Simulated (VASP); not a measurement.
**Ir (space group P6_3/mmc): computed properties**

Level of theory: r2SCAN meta-GGA, VASP's PBE PAW potentials (set 64) (plane waves; VASP).

space group: P6_3/mmc (194)
cell: a = b = 2.735 Å, c = 4.435 Å, α = β = 90.00°, γ = 120.00°
volume per atom: 14.36 Å^3/atom
band gap (over mesh and band path): none (metal, semimetal or under 0.01 eV)
density: 22.22 g/cm³

Ir has the hexagonal space group P6₃/mmc (No. 194), the hcp (Mg type) structure, Pearson symbol hP2. Lattice parameters: a = 2.735 Å, b = 2.735 Å, c = 4.435 Å, α = 90.00°, β = 90.00°, γ = 120.00°. Ir on 2c has 12 Ir at 2.722–2.735 Å (anticuboctahedral). (Neighbours: up to the widest gap in distance over summed covalent radii, below 1.35, at either atom.)

Unless said otherwise, spin-orbit coupling is left out, though it shifts the bands of the heavy elements here.

The structure comes from a computed database's Ir entry (P6_3/mmc); iridium's stable form is fcc, so this hcp cell is a hypothetical phase. It was relaxed first. Symmetry was kept, so distortions that lower it aren't found.
